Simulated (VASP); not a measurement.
Output of a VASP run:

**OSZICAR**
```
       N       E                     dE             d eps       ncg     rms          rms(c)
DAV:   1     0.234280044473E+02    0.23428E+02   -0.85194E+03  2288   0.137E+03
DAV:   2    -0.817971717169E+02   -0.10523E+03   -0.10155E+03  2658   0.332E+02
DAV:   3    -0.851157937706E+02   -0.33186E+01   -0.32570E+01  2887   0.528E+01
DAV:   4    -0.851627396843E+02   -0.46946E-01   -0.46640E-01  2682   0.604E+00
DAV:   5    -0.851634995911E+02   -0.75991E-03   -0.75951E-03  2892   0.600E-01    0.268E+01
DAV:   6    -0.777714603054E+02    0.73920E+01   -0.14041E+01  2537   0.394E+01    0.101E+01
DAV:   7    -0.778611402459E+02   -0.89680E-01   -0.51807E-01  2411   0.825E+00    0.573E+00
DAV:   8    -0.770344508302E+02    0.82669E+00   -0.37368E-01  2569   0.751E+00    0.793E-01
DAV:   9    -0.778534957752E+02   -0.81904E+00   -0.49358E-01  2477   0.758E+00    0.732E-01
DAV:  10    -0.778673623443E+02   -0.13867E-01   -0.40443E-02  2458   0.264E+00    0.398E-01
DAV:  11    -0.778329178001E+02    0.34445E-01   -0.42457E-02  2573   0.209E+00    0.260E-01
DAV:  12    -0.778638782618E+02   -0.30960E-01   -0.11053E-02  2291   0.178E+00    0.127E-01
DAV:  13    -0.778642775449E+02   -0.39928E-03   -0.83151E-04  2441   0.444E-01    0.935E-02
DAV:  14    -0.778649087938E+02   -0.63125E-03   -0.67656E-04  2373   0.325E-01    0.544E-02
DAV:  15    -0.778650046464E+02   -0.95853E-04   -0.55921E-05  2638   0.927E-02    0.394E-02
DAV:  16    -0.778649941268E+02    0.10520E-04   -0.24050E-04  2611   0.138E-01    0.579E-03
DAV:  17    -0.778649951253E+02   -0.99847E-06   -0.22380E-05  2318   0.728E-02    0.241E-03
DAV:  18    -0.778650003497E+02   -0.52245E-05   -0.12795E-06  2535   0.176E-02    0.133E-03
DAV:  19    -0.778650007316E+02   -0.38183E-06   -0.65782E-07  2380   0.126E-02    0.610E-04
DAV:  20    -0.778650019539E+02   -0.12224E-05   -0.53462E-08  1222   0.237E-03    0.254E-04
DAV:  21    -0.778650029413E+02   -0.98741E-06   -0.24144E-08  1162   0.206E-03    0.225E-04
DAV:  22    -0.778650033022E+02   -0.36082E-06   -0.31019E-09  1162   0.755E-04    0.647E-05
DAV:  23    -0.778650032690E+02    0.33159E-07   -0.91564E-10  1156   0.293E-04
   1 F= -.77865003E+02 E0= -.77864840E+02  d E =-.489439E-03
```

### OUTCAR
```
------------------------ aborting loop because EDIFF is reached ----------------------------------------
  FORCE on cell =-STRESS in cart. coord.  units (eV):
  Direction    XX          YY          ZZ          XY          YZ          ZX
  --------------------------------------------------------------------------------------
  Total        0.0007235      0.0007235      0.0007235     -0.0000000      0.0000000     -0.0000000
  in kB        0.0527414      0.0527414      0.0527414     -0.0000000      0.0000000     -0.0000000
  external PRESSURE =       0.0527414 kB  Pullay stress =       0.0000000 kB
  volume of cell :       21.98
      direct lattice vectors                 reciprocal lattice vectors
     0.000000000  2.223235174  2.223235174    -0.224897485  0.224897485  0.224897485
     2.223235174  0.000000000  2.223235174     0.224897485 -0.224897485  0.224897485
     2.223235174  2.223235174  0.000000000     0.224897485  0.224897485 -0.224897485
 POSITION                                       TOTAL-FORCE (eV/Angst)
 -----------------------------------------------------------------------------------
      0.00000      0.00000      0.00000         0.000000      0.000000      0.000000
      2.22324      2.22324      2.22324        -0.000000      0.000000     -0.000000
 -----------------------------------------------------------------------------------
    total drift:                                0.000000     -0.000000     -0.000000
  FREE ENERGIE OF THE ION-ELECTRON SYSTEM (eV)
  ---------------------------------------------------
  free  energy   TOTEN  =       -77.8650032690 eV

  energy  without entropy=      -77.8645138303  energy(sigma->0) =      -77.86484012
```
(Selected blocks of OUTCAR.)

File POSCAR:
```
TaC
1
    0.0000000000     2.2232351739     2.2232351739
    2.2232351739     0.0000000000     2.2232351739
    2.2232351739     2.2232351739     0.0000000000
Ta C
1 1
Direct
  0.0000000000   0.0000000000   0.0000000000
  0.5000000000   0.5000000000   0.5000000000
```

Question: Reconstruct the remaining input files.

Answer: This is not unique; one that fits is the input of the run itself, SCAN meta-GGA, plane waves, VASP's PBE PAW potentials (set 64).

**KPOINTS**
```
kpoints
0
gamma
 14 14 14
0 0 0
```

**INCAR**
```
ALGO  =  Normal
EDIFF  =  1E-7
ENCUT  =  520
ISIF  =  2
ISMEAR  =  1
LASPH  =  T
LCHARG  =  F
LMAXMIX  =  6
LMIXTAU  =  T
LREAL  =  F
LWAVE  =  F
METAGGA  =  SCAN
NELM  =  100
PREC  =  Accurate
SIGMA  =  0.1
SYSTEM  =  TaC
```

POTCAR, in this order: Ta_pv C (PBE.64 set). Program: vasp_std.

The compound is TaC in the rock salt structure. It was relaxed first. The electron count is odd and the run is not spin-polarised, which forces a metal.
